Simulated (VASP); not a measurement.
Write the native input for VASP 6.6.1 that does the following.

```
Task                   : single point
Functional             : PBE
Potentials or basis    : VASP PAW PBE potentials, release 64 (B, F)
Cutoff                 : 520 eV
k mesh                 : 9 × 9 × 5
Occupations            : fermi-dirac, width 0.05 eV
Spin                   : no spin polarisation
Further INCAR settings : ALGO = Normal; EDIFF = 1e-07; NBANDS = 18
```

The structure of BF lies in POSCAR:

```
BF
1.0
    2.9115261600      0.0000000000      0.0000000000
    0.0000000000      2.9115261600      0.0000000000
    0.0000000000      0.0000000000      5.1653836300
B F
2 2
Direct
    0.0000000000      0.5000000000      0.0000000000
    0.5000000000      0.0000000000      0.5000000000
    0.5000000000      0.5000000000      0.7500000000
    0.5000000000      0.5000000000      0.2500000000
```

The cell was built by a generator and needn't be a form met in nature.

One way to write it, as run:

INCAR

```
ALGO     = Normal         # electronic algorithm
EDIFF    = 1E-7           # SCF threshold, eV
ENCUT    = 520            # plane-wave cutoff, eV
GGA      = PE             # functional
ISIF     = 2              # what is computed and relaxed
ISMEAR   = -1             # smearing method
LASPH    = True           # aspherical terms in the spheres
LCHARG   = False          # write CHGCAR
LREAL    = False          # projectors in reciprocal space
LWAVE    = False          # write WAVECAR
NBANDS   = 18             # bands
NELM     = 80             # most SCF steps
PREC     = Accurate       # precision mode
SIGMA    = 0.05           # smearing width, eV
```

KPOINTS

```
k-points
0
Gamma
  9 9 5
```

Potentials or basis: VASP PAW PBE potentials, release 64 (B, F).

Command:

```sh
$ cat potpaw_PBE.64/B/POTCAR potpaw_PBE.64/F/POTCAR > POTCAR
$ mpirun -np 1 vasp_std > vasp.out
```

It gave:

| Quantity | Value |
| --- | --- |
| Pressure | -1.7 GPa |
| Band gap on the k mesh | none (metal or under the smearing width) |

Wall time 12 s on 1 thread of Intel(R) Xeon(R) 6975P-C (Granite Rapids), with other jobs on the host, peak memory 0.16 GiB.
